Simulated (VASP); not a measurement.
OSZICAR of a VASP run on Na₂S (antifluorite):

OSZICAR:
```
       N       E                     dE             d eps       ncg     rms          rms(c)
DAV:   1     0.134454448421E+03    0.13445E+03   -0.94360E+03   280   0.124E+03
DAV:   2     0.469620833705E-01   -0.13441E+03   -0.13091E+03   298   0.336E+02
DAV:   3    -0.106076098235E+02   -0.10655E+02   -0.10610E+02   340   0.941E+01
DAV:   4    -0.108290873465E+02   -0.22148E+00   -0.22124E+00   334   0.141E+01
DAV:   5    -0.108329940425E+02   -0.39067E-02   -0.39064E-02   366   0.195E+00    0.364E+00
DAV:   6    -0.102934702570E+02    0.53952E+00   -0.46115E-01   314   0.329E+00    0.293E+00
DAV:   7    -0.100829384529E+02    0.21053E+00   -0.20292E-01   338   0.210E+00    0.271E+00
DAV:   8    -0.100023521910E+02    0.80586E-01   -0.71542E-02   322   0.121E+00    0.242E+00
DAV:   9    -0.997167560745E+01    0.30677E-01   -0.28029E-02   346   0.766E-01    0.209E+00
DAV:  10    -0.996033242439E+01    0.11343E-01   -0.10587E-02   320   0.484E-01    0.173E+00
DAV:  11    -0.995660677363E+01    0.37257E-02   -0.44576E-03   322   0.338E-01    0.141E+00
DAV:  12    -0.995589704231E+01    0.70973E-03   -0.19201E-03   304   0.243E-01    0.112E+00
DAV:  13    -0.995635869859E+01   -0.46166E-03   -0.97980E-04   310   0.188E-01    0.872E-01
DAV:  14    -0.995722384670E+01   -0.86515E-03   -0.54114E-04   298   0.149E-01    0.671E-01
DAV:  15    -0.995816657546E+01   -0.94273E-03   -0.34432E-04   298   0.123E-01    0.512E-01
DAV:  16    -0.995905221804E+01   -0.88564E-03   -0.23136E-04   298   0.103E-01    0.389E-01
DAV:  17    -0.995982931595E+01   -0.77710E-03   -0.16430E-04   298   0.860E-02    0.296E-01
DAV:  18    -0.996048587141E+01   -0.65656E-03   -0.12028E-04   298   0.726E-02    0.226E-01
DAV:  19    -0.996102751762E+01   -0.54165E-03   -0.89723E-05   298   0.614E-02    0.174E-01
DAV:  20    -0.996146715135E+01   -0.43963E-03   -0.67628E-05   292   0.520E-02    0.136E-01
DAV:  21    -0.996181980855E+01   -0.35266E-03   -0.51432E-05   304   0.442E-02    0.109E-01
DAV:  22    -0.996210022065E+01   -0.28041E-03   -0.39230E-05   292   0.375E-02    0.898E-02
DAV:  23    -0.996232166630E+01   -0.22145E-03   -0.30096E-05   298   0.320E-02    0.755E-02
DAV:  24    -0.996249561941E+01   -0.17395E-03   -0.23101E-05   292   0.273E-02    0.647E-02
DAV:  25    -0.996263167847E+01   -0.13606E-03   -0.17785E-05   298   0.233E-02    0.562E-02
DAV:  26    -0.996273773230E+01   -0.10605E-03   -0.13688E-05   292   0.200E-02    0.493E-02
DAV:  27    -0.996282016184E+01   -0.82430E-04   -0.10556E-05   298   0.171E-02    0.434E-02
DAV:  28    -0.996288408064E+01   -0.63919E-04   -0.81321E-06   292   0.147E-02    0.382E-02
DAV:  29    -0.996293354796E+01   -0.49467E-04   -0.62744E-06   298   0.126E-02    0.337E-02
DAV:  30    -0.996297176938E+01   -0.38221E-04   -0.48350E-06   292   0.109E-02    0.296E-02
DAV:  31    -0.996300126019E+01   -0.29491E-04   -0.37301E-06   298   0.939E-03    0.260E-02
DAV:  32    -0.996302398828E+01   -0.22728E-04   -0.28735E-06   284   0.811E-03    0.227E-02
DAV:  33    -0.996304148687E+01   -0.17499E-04   -0.22167E-06   290   0.701E-03    0.198E-02
DAV:  34    -0.996305494762E+01   -0.13461E-04   -0.17070E-06   284   0.606E-03    0.173E-02
DAV:  35    -0.996306529432E+01   -0.10347E-04   -0.13149E-06   282   0.525E-03    0.150E-02
DAV:  36    -0.996307324208E+01   -0.79478E-05   -0.10138E-06   268   0.458E-03    0.130E-02
DAV:  37    -0.996307934362E+01   -0.61015E-05   -0.77946E-07   266   0.399E-03    0.112E-02
DAV:  38    -0.996308402546E+01   -0.46818E-05   -0.60288E-07   260   0.350E-03    0.967E-03
DAV:  39    -0.996308761589E+01   -0.35904E-05   -0.45872E-07   234   0.303E-03    0.830E-03
DAV:  40    -0.996309036803E+01   -0.27521E-05   -0.36161E-07   212   0.273E-03    0.713E-03
DAV:  41    -0.996309247759E+01   -0.21096E-05   -0.27670E-07   218   0.238E-03    0.616E-03
DAV:  42    -0.996309409352E+01   -0.16159E-05   -0.21138E-07   212   0.208E-03    0.530E-03
DAV:  43    -0.996309533099E+01   -0.12375E-05   -0.16219E-07   218   0.181E-03    0.457E-03
DAV:  44    -0.996309627794E+01   -0.94695E-06   -0.12486E-07   212   0.160E-03
   1 F= -.99630963E+01 E0= -.99630963E+01  d E =-.293762E-16
```

Which electronic solver shows in the log?

It is blocked Davidson (ALGO = Normal, or the opening steps of other solvers). The INCAR had ALGO = Normal.

Can the final energy be trusted as converged?

Self-consistency was reached. It stopped with EDIFF = 1E-6, NELM = 100 (PBE GGA, plane waves, VASP's PBE PAW potentials (set 64)).

The compound is Na2S in the antifluorite structure. The cell was not relaxed at this level. The run is one of a series of settings (AMIX = 0.2, BMIX = 1.0, IMIX = 1 against the base run), some of them coarse on purpose.
